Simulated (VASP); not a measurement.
# Hf2NO2 in VASP: a series of runs, part 2 of 2

VASP 6.6.1. Earlier steps stand in the parts before.

## (4) Single point, PBE+D3(BJ) (biaxial strain -0.020, then relaxed in part)

INCAR

```
ALGO = Normal ; DIPOL = 0.5 0.5 0.500
EDIFF = 1E-6 ; ENCUT = 520
GGA = PE ; GGA_COMPAT = False
IDIPOL = 3 ; ISIF = 2
ISMEAR = 0 ; IVDW = 12
LASPH = True ; LCHARG = False
LDIPOL = True ; LREAL = False
LWAVE = False ; NBANDS = 26
NELM = 120 ; NELMDL = -8
PREC = Accurate ; SIGMA = 0.1
```

KPOINTS

```
k-points
0
Gamma
  12 12 1
```

POSCAR

```
Hf2NO2
1.0
    3.1499753198      0.0000000000      0.0000000000
   -1.5749876599      2.7279586482      0.0000000000
    0.0000000000      0.0000000000     34.0000000000
Hf N O
2 1 2
Direct
    0.3333333333      0.6666666667      0.5396465626
    0.6666666667      0.3333333333      0.4603534374
    0.0000000000      0.0000000000      0.5000000000
    0.6666666667      0.3333333333      0.5698231942
    0.3333333333      0.6666666667      0.4301768058
```

Potentials or basis: VASP PAW PBE potentials, release 64 (Hf_pv, N, O).

The run is started by

```bash
cat potpaw_PBE.64/Hf_pv/POTCAR potpaw_PBE.64/N/POTCAR potpaw_PBE.64/O/POTCAR > POTCAR
mpirun -np 1 vasp_std > vasp.out
```

OUTCAR:

```text
EDIFF = 1E-6
   ENCUT = 520
   GGA = PE
   ISIF = 2
   ISMEAR = 0
   IVDW = 12
   LASPH = True
   LREAL = False
   NELM = 120
   NELMDL = -8
   PREC = Accurate
 IVDW          = 12

 ion  position               nearest neighbor table
   1  0.333  0.667  0.540-   4 2.09   4 2.09   4 2.09   3 2.26   3 2.26   3 2.26   2 3.25   2 3.25
                             2 3.25
   2  0.667  0.333  0.460-   5 2.09   5 2.09   5 2.09   3 2.26   3 2.26   3 2.26   1 3.25   1 3.25
                             1 3.25
   3  0.000  0.000  0.500-   1 2.26   2 2.26   1 2.26   2 2.26   2 2.26   1 2.26
   4  0.667  0.333  0.570-   1 2.09   1 2.09   1 2.09
   5  0.333  0.667  0.430-   2 2.09   2 2.09   2 2.09

[... 759 lines left out ...]
  Total       2.80018     2.80018    -0.86587    -0.00000     0.00000     0.00000
  in kB      15.35579    15.35579    -4.74830    -0.00000     0.00000     0.00000
  external pressure =        8.65 kB  Pullay stress =        0.00 kB

 VOLUME and BASIS-vectors are now :
 -----------------------------------------------------------------------------
  energy-cutoff  :      520.00
  volume of cell :      292.16
      direct lattice vectors                 reciprocal lattice vectors
     3.149975320  0.000000000  0.000000000     0.317462805  0.183287236  0.000000000
    -1.574987660  2.727958648  0.000000000     0.000000000  0.366574472  0.000000000
     0.000000000  0.000000000 34.000000000     0.000000000  0.000000000  0.029411765

 POSITION                                       TOTAL-FORCE (eV/Angst)
 -----------------------------------------------------------------------------------
     -0.00000      1.81864     18.34798        -0.000000      0.000000      0.059494
      1.57499      0.90932     15.65202         0.000000      0.000000     -0.059494
      0.00000      0.00000     17.00000         0.000000      0.000000      0.000000
      1.57499      0.90932     19.37399         0.000000      0.000000     -0.203159
     -0.00000      1.81864     14.62601        -0.000000      0.000000      0.203159
 -----------------------------------------------------------------------------------
    total drift:                                0.000000      0.000000     -0.000000

  FREE ENERGIE OF THE ION-ELECTRON SYSTEM (eV)
  ---------------------------------------------------
  free  energy   TOTEN  =       -52.0575397136 eV

  energy  without entropy=      -52.0450226408  energy(sigma->0) =      -52.05128118

 vacuum level on the upper side and lower side of the slab         2.315         2.315
```

OSZICAR:

```text
N       E                     dE             d eps       ncg     rms          rms(c)
DAV:   1     0.279038168458E+03    0.27904E+03   -0.17868E+04  1220   0.110E+03
DAV:   2    -0.225678185265E+02   -0.30161E+03   -0.29551E+03  1364   0.272E+02
DAV:   3    -0.582883794214E+02   -0.35721E+02   -0.35451E+02  1192   0.908E+01
[... 20 lines left out ...]
DAV:  24    -0.510632421877E+02   -0.12021E-04   -0.24191E-07   974   0.199E-03    0.132E-03
DAV:  25    -0.510632489416E+02   -0.67539E-05   -0.14968E-07   844   0.130E-03    0.933E-04
DAV:  26    -0.510632504696E+02   -0.15280E-05   -0.43238E-08   858   0.722E-04    0.457E-04
DAV:  27    -0.510632519527E+02   -0.14831E-05   -0.35699E-08   844   0.554E-04    0.233E-04
DAV:  28    -0.510632524376E+02   -0.48497E-06   -0.17714E-08   768   0.347E-04
   1 F= -.52057540E+02 E0= -.52051281E+02  d E =-.125171E-01
```

stdout:

```text
POSCAR found type information on POSCAR HfN O
 POSCAR found :  3 types and       5 ions
 scaLAPACK will be used
 LDA part: xc-table for (Slater+PW92), standard interpolation
 POSCAR, INCAR and KPOINTS ok, starting setup
 FFT: planning ... GRIDC
 FFT: planning ... GRID_SOFT
 FFT: planning ... GRID
 WAVECAR not read
 entering main loop
```

Run time: 8.7 min. Hardware: 1 thread of AMD EPYC 7R13, shared host; peak memory 0.48 GiB.

What came out:

| Quantity | Value |
| --- | --- |
| Free energy | -52.0575 eV |
| Largest force | 0.203 eV/Å |
| Band gap on the k mesh | zero (an odd number of electrons rules out a gap without spin polarisation) |
| Dispersion energy per atom | -0.199 eV |

Forces on the atoms (eV/Å):
```
Hf   0.000  0.000  0.059
Hf   0.000  0.000 -0.059
N    0.000  0.000  0.000
O    0.000  0.000 -0.203
O    0.000  0.000  0.203
```

Levels at points of the mesh, in eV from the Fermi level:
| k point | band 16 | band 17 | band 18 | band 19 | band 20 | band 21 |
| --- | --- | --- | --- | --- | --- | --- |
| (0.00, 0.00, 0.00) | -3.94 | -3.37 | -3.37 | 0.81 | 0.81 | 0.83 |
| (0.50, 0.00, 0.00) | -5.04 | -4.09 | -4.04 | -0.96 | 1.79 | 3.58 |

Caveat: the cell differs from its parent crystal (biaxial strain -0.020, then relaxed in part); spin-orbit coupling is left out, which moves the levels of the heavy elements; an odd number of electrons without spin polarisation forces a metal; a magnetic or distorted state may lie lower.

## (5) Single point, PBE+D3(BJ)

INCAR

```
ALGO = Normal ; DIPOL = 0.5 0.5 0.500
EDIFF = 1E-6 ; ENCUT = 520
GGA = PE ; GGA_COMPAT = F
IDIPOL = 3 ; ISIF = 2
ISMEAR = 0 ; IVDW = 12
LASPH = T ; LCHARG = F
LDIPOL = T ; LREAL = F
LWAVE = F ; NBANDS = 26
NELM = 120 ; NELMDL = -8
PREC = Accurate ; SIGMA = 0.1
```

KPOINTS is that of step 4.

POSCAR

```
Hf2NO2
1.0
    3.2142605304      0.0000000000      0.0000000000
   -1.6071302652      2.7836312737      0.0000000000
    0.0000000000      0.0000000000     34.0000000000
Hf N O
2 1 2
Direct
    0.3333333333      0.6666666667      0.5392837024
    0.6666666667      0.3333333333      0.4607162976
    0.0000000000      0.0000000000      0.5000000000
    0.6666666667      0.3333333333      0.5684107839
    0.3333333333      0.6666666667      0.4315892161
```

The run is started by

```bash
cat potpaw_PBE.64/Hf_pv/POTCAR potpaw_PBE.64/N/POTCAR potpaw_PBE.64/O/POTCAR > POTCAR
mpirun -np 1 vasp_std > vasp.out
```

Wall time 8 min (1 thread of AMD EPYC 7R13, shared host); peak memory 0.46 GiB.

The run converged. Its results:

```
Free energy                : -52.1128 eV
Largest force              : 0.192 eV/Å
Band gap on the k mesh     : zero (an odd number of electrons rules out a gap without spin polarisation)
Dispersion energy per atom : -0.192 eV
```

Forces on the atoms (eV/Å):
```
Hf   0.000  0.000  0.053
Hf   0.000  0.000 -0.053
N    0.000  0.000  0.000
O    0.000  0.000 -0.192
O    0.000  0.000  0.192
```

Levels at points of the mesh, in eV from the Fermi level:
```tsv
k point	band 15	band 16	band 17	band 18	band 19	band 20	band 21	band 22
(0.00, 0.00, 0.00)	-5.73	-3.87	-3.41	-3.41	0.64	0.64	0.72	2.38
(0.50, 0.00, 0.00)	-5.04	-5.00	-4.15	-4.05	-0.83	1.96	3.08	3.68
```

Caveat: spin-orbit coupling is left out, which moves the levels of the heavy elements; an odd number of electrons without spin polarisation forces a metal; a magnetic or distorted state may lie lower.

## (6) Summary

| cell | k mesh | gap on the mesh (eV) | largest force (eV/Å) |
| --- | --- | --- | --- |
| a = 3.217, b = 3.217, c = 34.000 Å, angles 90.0, 90.0, 120.0°, 5 atoms, atomic positions A | 6 × 6 × 1 | none | 0.19 |
| a = 3.086, b = 3.086, c = 34.000 Å, angles 90.0, 90.0, 120.0°, 5 atoms, atomic positions B | 12 × 12 × 1 | none | 0.21 |
| a = 3.150, b = 3.150, c = 34.000 Å, angles 90.0, 90.0, 120.0°, 5 atoms, atomic positions C | 12 × 12 × 1 | none | 0.20 |
| a = 3.214, b = 3.214, c = 34.000 Å, angles 90.0, 90.0, 120.0°, 5 atoms, atomic positions D | 12 × 12 × 1 | none | 0.19 |

Alike in all rows: task single point; level PBE+D3(BJ); potentials or basis VASP PAW PBE potentials, release 64 (Hf_pv, N, O); no spin polarisation; cutoff (eV) 520; smearing gaussian 0.1 eV.

Caveats: some runs use coarse meshes; spin-orbit coupling is left out, which moves the levels of the heavy elements; an odd number of electrons without spin polarisation forces a metal; a magnetic or distorted state may lie lower.

Absolute energies hang on the potentials; compare differences alone.
